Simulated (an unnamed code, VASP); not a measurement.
**Ir (free-standing square Ir monolayer, spacing 3.069 A): VASP beside the unnamed code**

Wanted: the spread between two codes on one cell, functional and k mesh.

Main program and level: unnamed code; plane waves, with VASP 6.6.1 beside it; single point at PBE, DFT+U.

In doubt: warnings of the run leave room for a lower electronic state, so energies may not be the lowest and differences between runs may mislead.

### Step 1. Set-up

The cell holds 4 atoms: 4 Ir. Its edges and angles: a = 6.138 Å, b = 6.138 Å, c = 14.000 Å, α = 90.0°, β = 90.0°, γ = 90.0°. It derives from Ir (free-standing square Ir monolayer, spacing 3.069 A), repeated 2×2×1. As first built, before any earlier steps moved the atoms (in the runner's words): model lattice. Vacuum lies along c.

### Step 2. The unnamed code: single point, PBE, DFT+U

The unnamed code runs on its default PAW (the set named soft_2) files.

With cell and atoms fixed, the geometry can't cause a difference; cores, projectors, grids and the points listed under the comparison can.

The input, input.yaml:

```yaml
crystal:
  lattice:
    - [6.138, 0.0, 0.0]
    - [0.0, 6.138, 0.0]
    - [0.0, 0.0, 14.0]
  atoms:
    - { symbol: Ir, position: [0.0, 0.0, 0.5], spin: 0.6 }
    - { symbol: Ir, position: [0.0, 0.5, 0.5], spin: 0.6 }
    - { symbol: Ir, position: [0.5, 0.0, 0.5], spin: 0.6 }
    - { symbol: Ir, position: [0.5, 0.5, 0.5], spin: -0.6 }
hamiltonian:
  xc: pbe
  pseudopotentials: { kind: paw }
  hubbard: { sites: [{ species: Ir, l: d, u_eff: 2.0 }] }
magnetization:
  spin_polarized: true
kpoints:
  mp_grid: { grid: [4, 4, 1] }
scf:
  occupations: { method: gaussian, width: 0.05 }
  n_extra_bands: 8
output:
  forces: true
  eigenvalues: true
```

Command:

```
> dft run input.yaml --threads 2 --pin off --max-ram 4608MiB --backend cpu --events-out ev --progress --plain --runs-dir out
```

Numbers of over 12 decimals in the logs are rounded to 6 here.

The program printed:

```text
Warning: the band count 42 (scf.n_extra_bands) hosts the net moment |M| = 1.2000 μB (N_el = 68) but caps the reachable moment at 2·n_bands − N_el = 16.0000 μB, below the 43 bands that the automatic rule leaves for it — a moment growing past the seed, or the majority channel's smearing tail, pins there with fewer empty majority states than that count leaves; raise or omit scf.n_extra_bands unless the cap is intended
Ir: projections on atomic orbitals take those of the free atom [Kr 4d10 4f14] 5s2 5p6 5d7 6s2, of charge +0.00 (hamiltonian.pseudopotentials.projection_atoms); the dataset's partial waves leave at most 8.4e-5 of an orbital's norm unspanned inside its sphere
scf.n_extra_bands = 8 over 34 filled bands (N_el = 68.0): the run solves 42 bands
Engine: dft, aarch64-unknown-linux-gnu
Pseudopotentials: kind: paw
Pseudopotential: Ir, paw, valence charge 17, recommended cutoff 420 eV (normal), Ir.paw
Functional definition: PBE
  parameter kappa = 0.804
  parameter beta = 0.066725
  exchange = pbe_x(kappa = kappa, mu = beta*pi^2/3)
  correlation = pbe_c(beta = beta)
Crystal: 4 atoms, lattice volume = 527.451 Å³
Basis set: ecut = 420 eV, 10307 PW (Γ), exchange–correlation on 90×90×192 points (8 copies of the dense FFT grid, shifted against one another)
Bands: 42, of which v1, the nominal top of the filled ones, is band 34 counted from 1 (33 counted from 0)
Symmetry: 16 space group operations
Space group: P4/mmm (ITA 123), of the structure as read, at distance tolerance 8.1e-5 Å
Magnetic group: BNS 123.339 (UNI 999), of the structure as read, at distance tolerance 8.1e-5 Å
k-points: 6 of 16
Non-local potential: Ir, projectors of the file, l = 0: 3, l = 1: 2, l = 2: 2, l = 3: 1
PAW form: soft (Blöchl's): semilocal exchange-correlation on the pseudo side does not see the compensation charge
PAW one-centre angular grid: Ir, 590 points (default); XC on 64 Gauss nodes
Initial density: superposition of atomic densities (neutral atoms: chi_scale 0, normalization atom)
Starting moments: Σ|m| = 2.4 μB on 4 of 4 sites
Initial wavefunctions: pseudopotential atomic-orbital guess
Functional: x = pbe(κ = 0.804, μ = 0.219515), c = pbe(β = 0.066725)
iter 1 solved again at ethr=2.76e-3 eV; its pass at ethr=3.10e-3 eV (dr2=1.88e0 eV) is discarded
SCF iter   1: F=—  HF=-47716.961725 eV  |F-HF|=—  |Δ(HF+E_count)|=         —  Δρ=1.63e-2 (↑1.63e-2 ↓1.02e-2)  dr2=1.85e0  dr2_m=4.83e-1  M=2.927 μB ∫|m|=4.188 μB  β_m=1.00  ethr=2.76e-3  ⟨swp⟩=1.0  Hψ=2424  notcnv=0
preconditioner: auto → none  [metal: Δε(μ)=0.012 eV  Ē_g=3.114 eV  σ=0.050 eV  W_gap=0.14  n_scr=56 (ndim 8)  ℏωp=9.7 eV  f_vac=0.689  D(μ)=22.89/eV (n_scr^D=192)  sad-step TF]
SCF iter   2: F=—  HF=-47717.408928 eV  |F-HF|=—  |Δ(HF+E_count)|=   4.47e-1  Δρ=9.00e-3 (↑9.00e-3 ↓6.09e-3)  dr2=9.08e-1  dr2_m=1.32e-1  M=3.930 μB ∫|m|=5.068 μB  β_m=0.30  ethr=2.73e-3  ⟨swp⟩=2.2  Hψ=661  notcnv=0
SCF iter   3: F=—  HF=-47719.360166 eV  |F-HF|=—  |Δ(HF+E_count)|=    1.95e0  Δρ=4.26e-2 (↑4.26e-2 ↓3.23e-2)  dr2=8.04e1  dr2_m=1.13e0  M=-0.055 μB ∫|m|=4.233 μB  β_m=0.30  ethr=1.34e-3  ⟨swp⟩=2.5  Hψ=853  notcnv=0  defer=19
SCF iter   4: F=—  HF=-47717.733413 eV  |F-HF|=—  |Δ(HF+E_count)|=    1.63e0  Δρ=2.66e-2 (↑2.66e-2 ↓1.07e-2)  dr2=1.20e1  dr2_m=9.45e-1  M=0.432 μB ∫|m|=5.799 μB  β_m=0.30  ethr=1.34e-3  ⟨swp⟩=2.2  Hψ=815  notcnv=0  defer=26
SCF iter   5: F=—  HF=-47718.291130 eV  |F-HF|=—  |Δ(HF+E_count)|=   5.58e-1  Δρ=2.92e-2 (↑2.92e-2 ↓1.49e-2)  dr2=2.06e1  dr2_m=1.04e0  M=-0.285 μB ∫|m|=6.185 μB  β_m=0.30  ethr=1.34e-3  ⟨swp⟩=2.1  Hψ=739  notcnv=0  defer=19
SCF iter   6: F=—  HF=-47718.239141 eV  |F-HF|=—  |Δ(HF+E_count)|=   5.20e-2  Δρ=2.77e-2 (↑2.77e-2 ↓1.34e-2)  dr2=1.67e1  dr2_m=9.50e-1  M=-1.062 μB ∫|m|=6.278 μB  β_m=0.30  ethr=1.34e-3  ⟨swp⟩=2.2  Hψ=707  notcnv=0  defer=19
SCF iter   7: F=—  HF=-47717.646759 eV  |F-HF|=—  |Δ(HF+E_count)|=   5.92e-1  Δρ=1.28e-2 (↑1.28e-2 ↓1.26e-2)  dr2=3.39e0  dr2_m=3.88e-1  M=2.410 μB ∫|m|=6.010 μB  β_m=0.30  ethr=1.34e-3  ⟨swp⟩=2.3  Hψ=822  notcnv=0  defer=26
SCF iter   8: F=—  HF=-47722.379334 eV  |F-HF|=—  |Δ(HF+E_count)|=    4.73e0  Δρ=4.10e-2 (↑4.10e-2 ↓3.64e-2)  dr2=5.59e1  dr2_m=2.83e0  M=6.685 μB ∫|m|=7.012 μB  β_m=0.30  ethr=1.34e-3  ⟨swp⟩=3.5  Hψ=1053  notcnv=0  defer=15
SCF iter   9: F=—  HF=-47719.793944 eV  |F-HF|=—  |Δ(HF+E_count)|=    2.59e0  Δρ=2.95e-2 (↑2.95e-2 ↓2.71e-2)  dr2=2.78e1  dr2_m=1.58e0  M=6.994 μB ∫|m|=7.215 μB  β_m=0.30  ethr=1.34e-3  ⟨swp⟩=2.8  Hψ=1026  notcnv=0  defer=22
[...]
spin-set hold released at iteration 12 (site moments contracting): the magnetisation degrees of freedom join the quasi-Newton model from the next iteration; the mixer history was flushed
[...]
SCF 1 converged in 41 iterations: F = -47720.374009 eV  dr2 = 4.19e-8
  greatest PAW one-centre occupation: 1.003 electrons in one spin orbital (limit 2), on the Ir atom at site 2 (counted from 0), in its partial waves of l = 1
Symmetry: 4 space group operations
k-points: 9 of 16
Initial density: read from a saved state, or passed on in memory by an earlier SCF of this step, an earlier step, the calling program or the single point that the run made first
[...]
preconditioner: auto → none  [metal: Δε(μ)=0.039 eV  Ē_g=4.128 eV  σ=0.050 eV  W_gap=0.41  n_scr=56 (ndim 8)  ℏωp=9.7 eV  f_vac=0.700  D(μ)=4.46/eV (n_scr^D=16)]
[...]
this SCF's setup event announced max_iter 4: a cap that the engine derives, which gives way to 144 iterations because this look along open shells stands lower than the state that it set out from. From here on the SCF can send more iterations than it announced.
[...]
SCF iter   8: F=—  HF=-47720.564781 eV  |F-HF|=—  |Δ(HF+E_count)|=   3.72e-4  Δρ=4.32e-5 (↑4.32e-5 ↓3.56e-5)  dr2=1.79e-5  dr2_m=3.49e-6  M=4.971 μB ∫|m|=8.814 μB  ethr=4.34e-8  ⟨swp⟩=1.0  Hψ=2836  notcnv=0
SCF iter   9: F=—  HF=-47720.564962 eV  |F-HF|=—  |Δ(HF+E_count)|=   1.81e-4  Δρ=2.89e-5 (↑2.89e-5 ↓2.11e-5)  dr2=4.34e-6  dr2_m=1.80e-6  M=4.971 μB ∫|m|=8.814 μB  ethr=3.31e-8  ⟨swp⟩=1.0  Hψ=2894  notcnv=0
SCF iter  10: F=—  HF=-47720.565016 eV  |F-HF|=—  |Δ(HF+E_count)|=   5.34e-5  Δρ=1.43e-5 (↑1.43e-5 ↓1.05e-5)  dr2=1.84e-6  dr2_m=3.05e-7  M=4.971 μB ∫|m|=8.813 μB  ethr=9.60e-9  ⟨swp⟩=1.0  Hψ=2695  notcnv=0
SCF iter  11: F=—  HF=-47720.565026 eV  |F-HF|=—  |Δ(HF+E_count)|=   1.03e-5  Δρ=6.31e-6 (↑6.31e-6 ↓5.03e-6)  dr2=3.94e-7  dr2_m=6.80e-8  M=4.971 μB ∫|m|=8.813 μB  ethr=3.34e-9  ⟨swp⟩=1.0  Hψ=2450  notcnv=0
SCF iter  12: F=—  HF=-47720.565027 eV  |F-HF|=—  |Δ(HF+E_count)|=   1.07e-6  Δρ=2.22e-6 (↑2.22e-6 ↓1.97e-6)  dr2=6.33e-8  dr2_m=7.98e-9  M=4.971 μB ∫|m|=8.813 μB  ethr=1.47e-10  ⟨swp⟩=1.3  Hψ=2444  notcnv=0
SCF iter  13: F=-47720.565027 eV  HF=-47720.565027 eV  |F-HF|=9.85e-9  |Δ(HF+E_count)|=   1.99e-7  Δρ=1.28e-6 (↑1.28e-6 ↓9.79e-7)  dr2=1.57e-8  dr2_m=3.47e-9  M=4.971 μB ∫|m|=8.813 μB  ethr=1.10e-10  ⟨swp⟩=1.0  Hψ=2459  notcnv=0
SCF iter  14: F=-47720.565027 eV  HF=-47720.565027 eV  |F-HF|=9.76e-9  |Δ(HF+E_count)|=  8.00e-11  Δρ=1.28e-6 (↑1.28e-6 ↓9.81e-7)  dr2=1.56e-8  dr2_m=3.48e-9  M=4.971 μB ∫|m|=8.813 μB  ethr=2.31e-11  ⟨swp⟩=1.0  Hψ=2897  notcnv=0
SCF 4 converged in 14 iterations: F = -47720.565027 eV  dr2 = 1.56e-8
  greatest PAW one-centre occupation: 1.003 electrons in one spin orbital (limit 2), on the Ir atom at site 0 (counted from 0), in its partial waves of l = 1
iter 1 solved again at ethr=2.31e-11 eV; its pass at ethr=3.10e-3 eV (dr2=1.57e-8 eV) is discarded
SCF iter   1: F=—  HF=-47720.565027 eV  |F-HF|=—  |Δ(HF+E_count)|=         —  Δρ=1.28e-6 (↑1.28e-6 ↓9.81e-7)  dr2=1.56e-8  dr2_m=3.48e-9  M=4.971 μB ∫|m|=8.813 μB  β_m=0.30  ethr=2.31e-11  ⟨swp⟩=2.0  Hψ=2926  notcnv=0
preconditioner: auto → Resta (q_TF=auto, 1.939 Å⁻¹)  ε∞=6.4  [insulator: Δε(μ)=0.097 eV  Ē_g=4.179 eV  σ=0.050 eV  W_gap=0.82  n_scr=56 (ndim 8)  ℏωp=9.7 eV  f_vac=0.699  D(μ)=1.58/eV (n_scr^D=2)  ε∞_Penn≈6.4  vacuum switching on, ρ_ref=1.3e-3 e/Å³]
spin=Collinear: Resta preconditioning applied to the charge; magnetization (m = ρ↑ − ρ↓) channel mixes plain (no charge-response kernel on spin).
SCF iter   2: F=-47720.565027 eV  HF=-47720.565027 eV  |F-HF|=2.11e-10  |Δ(HF+E_count)|=   1.41e-9  Δρ=8.30e-7 (↑8.30e-7 ↓6.87e-7)  dr2=2.79e-9  dr2_m=2.15e-9  M=4.971 μB ∫|m|=8.813 μB  ethr=2.30e-11  ⟨swp⟩=7.0  Hψ=2091  notcnv=0
SCF 5 converged in 2 iterations: F = -47720.565027 eV  dr2 = 2.79e-9
WARN: an SCF from ferromagnetic starting moments (1.83, 1.71, 1.71, 1.83 Bohr magnetons, atom by atom) was not made, by what the run has read of turns of its moments that order reads lower: the deck asks for what bars it, or types moments that do (magnetization.spin_polarized, in the input reference, names some of the keys), or the run goes by scf.lower_state_search: light, the default, which as a rule tries one only behind a close that has lost an order of both signs, or on which an open d or half-filled 4f shell of a PAW file has lost a moment that was set nearer to Hund's than to what is left; [rest of the remark cut]
SCF converged after 2 iterations
Stability not told: the SCF's own minimisation came to no verdict on its close; the lowest value that the minimisation read is 1.4e-2 (residual 2.7e-2): no lower mode is shown, and none is ruled out
Magnetization: 4.9708 μB (36.4854 up, 31.5146 down)
Absolute magnetization: 8.8136 μB (∫|ρ↑−ρ↓|, with the PAW one-centre terms)
Spin contamination: 1.9265 ħ² per cell (⟨S²⟩ above its minimum at these occupations)
Per-site moments (μB) at R_I (Å): [(2.047514, 1.2659625), (2.004288, 1.2659625), (2.004481, 1.2659625), (-1.701755, 1.2659625)]
Free energy (F): -47720.565027 eV
Harris-Foulkes:  -47720.565027 eV  (|F-HF|=2.11e-10)
Internal energy: -47720.563056 eV  (E = F + TS)
E sigma→0 (E₀):  -47720.564042 eV
Entropy (-TS):   -0.001972 eV (-0.493 meV/atom)
Fermi energy:    -1.991434 eV
--- Per-component energies (eV) ---
  E_band       = -2100.084405
  E_kinetic    = 2465.835307
  E_local      = -27107.506984  (includes V_loc(G=0)·N_el)
  E_nonlocal   = 306.248355
  E_hartree    = 12182.116015
  E_xc         = -1048.541436
  E_vxc        = -1167.446651  (∫ρ·V_xc dr)
  E_hubbard    = 1.843570  (on-site DFT+U / exact-exchange correction)
  E_vhub       = -27.114301  (the Hubbard potential's part of the band-sum identity)
  E_paw        = -36898.360655  (= ΣΔE_a)
  E_vpaw       = -934.338714  (= ΣTr[D̂ρ^β])
  E_aug_tail   = 0.000255  (compensation charges beyond the density's cutoff)
  E_ewald      = 2377.802517
  E_smearing   = -0.001972  (= −TS)
  E_closure    = 0.000000  (closes the sum)
  Σ components = -47720.565027   (vs F -47720.565027, Δ=0.00e0)
--- Forces (eV/Å), atoms counted from 1 ---
  atom   1  Ir     0.00000000     0.00000000     0.00000000
  atom   2  Ir     0.00000000     0.00000000     0.00000000
  atom   3  Ir     0.00000000     0.00000000     0.00000000
  atom   4  Ir     0.00000000     0.00000000     0.00000000
  max |Σ_I F_I| component: 0.00e0 eV/Å
--- Band table (eV; the first three rows and the last of 20) ---
  k-point 0 ↑: bands = [... 30 lower, -3.7648, -3.7082, -3.0180, -3.0035, -1.8369, -0.7248, -0.6506, -0.3677, ... 4 higher]
  k-point 1 ↑: bands = [... 30 lower, -3.8491, -3.7732, -3.2292, -3.0184, -2.7347, -2.3097, -0.8720, -0.7002, ... 4 higher]
  k-point 2 ↑: bands = [... 30 lower, -3.9671, -3.8603, -3.7810, -3.4947, -3.4280, -3.0209, -0.9803, -0.7143, ... 4 higher]
  k-point 9 ↓: bands = [... 30 lower, -3.2754, -2.8715, -2.8623, -2.5542, -1.1956, -1.1015, -1.0939, -0.8769, ... 4 higher]
Occupation matrices written to <dir>
```

The job ended after 15 min (2 threads of Arm Neoverse N1, shared host; peak memory 1.4 GiB; 31 min of CPU time).

[end of part 1 of 2]

[Lines on the potential files, build, host, timing and source positions are cut from VASP's logs without a mark.]

[Logs are printed without paths, hosts, clocks, repeated set-up lines and the standing remarks that a program may print on its own settings, such as how far it seeks lower states.]

[Hosts, paths, dates, database ids (printed as entryN), source tags and the programs' standing remarks are cut or masked in the printed files.]
